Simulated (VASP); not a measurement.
VASP 6.6.1 run: Ca2Si

INCAR

```
SIGMA = 0.01
NELECT = 25
LASPH = .TRUE.
ISMEAR = 0
NSW = 0
PREC = Accurate
ISIF = 2
LCHARG = .FALSE.
EDIFF = 1E-7
NBANDS = 19
ENCUT = 520
GGA = CA
LREAL = .FALSE.
NELM = 120
LWAVE = .FALSE.
IBRION = -1
```

KPOINTS

```
KPOINTS created by Atomic Simulation Environment
0
Gamma
2 2 2
0 0 0
```

POSCAR

```
Si Ca
 1.0000000000000000
    -0.0000000000000000    3.5797138322790834    3.5797138322790834
     3.5797138322790834    0.0000000000000000    3.5797138322790834
     3.5797138322790834    3.5797138322790834    0.0000000000000000
 Si  Ca
   1   2
Cartesian
 -0.0000000000000000 -0.0000000000000000  0.0000000000000000
  1.7898569161395415  1.7898569161395415  1.7898569161395415
  5.3695707484186253  5.3695707484186253  5.3695707484186253
```

The recommended LDA PAW datasets give the neutral cell 24 valence electrons.

Command

```
mpirun -np 1 vasp_std
```

Predict the outcome of this run.

It converged. Results: pressure 5.7 GPa.

OSZICAR

```
N       E                     dE             d eps       ncg     rms          rms(c)
DAV:   1     0.192672493095E+03    0.19267E+03   -0.12145E+04   114   0.114E+03
DAV:   2     0.200764493476E+01   -0.19066E+03   -0.18674E+03   120   0.330E+02
DAV:   3    -0.878508485564E+01   -0.10793E+02   -0.10739E+02   225   0.599E+01
DAV:   4    -0.918165868370E+01   -0.39657E+00   -0.39320E+00   156   0.115E+01
DAV:   5    -0.920742808388E+01   -0.25769E-01   -0.25768E-01   185   0.168E+00    0.580E+00
DAV:   6    -0.849243727285E+01    0.71499E+00   -0.23183E+00   126   0.446E+00    0.327E+00
DAV:   7    -0.839060065105E+01    0.10184E+00   -0.39410E-01   153   0.258E+00    0.121E+00
DAV:   8    -0.838160136797E+01    0.89993E-02   -0.47865E-02   158   0.137E+00    0.417E-01
DAV:   9    -0.837851926722E+01    0.30821E-02   -0.45023E-03   161   0.347E-01    0.132E-01
DAV:  10    -0.837845999552E+01    0.59272E-04   -0.41663E-04   212   0.125E-01    0.105E-01
DAV:  11    -0.837856537968E+01   -0.10538E-03   -0.84745E-04   150   0.211E-01    0.702E-02
DAV:  12    -0.837842953816E+01    0.13584E-03   -0.21508E-04   142   0.112E-01    0.113E-02
DAV:  13    -0.837842973881E+01   -0.20065E-06   -0.47046E-06   161   0.139E-02    0.301E-03
DAV:  14    -0.837842969120E+01    0.47611E-07   -0.32360E-07   148   0.421E-03
   1 F= -.83784297E+01 E0= -.83773204E+01  d E =-.221867E-02
```

Standard output (part)

```
POSCAR found type information on POSCAR SiCa
 POSCAR found :  2 types and       3 ions
 LDA part: xc-table for (Slater(with rela. corr.)+CA(PZ))
 , standard interpolation
 POSCAR, INCAR and KPOINTS ok, starting setup
 WAVECAR not read
 entering main loop
 the old and the new charge density differ
    0.580E+00
```

The cell is charged and sits in a uniform background.

On sound settings LDA gives a gap of 0.50 eV on its mesh and a pressure of -2.4 GPa for the intended cell.

Timing: the VASP run behind this (3 atoms in its input) took 12 s of wall time on one MPI rank of Intel Xeon Platinum 8488C. The host was shared with other jobs, which can slow a run.
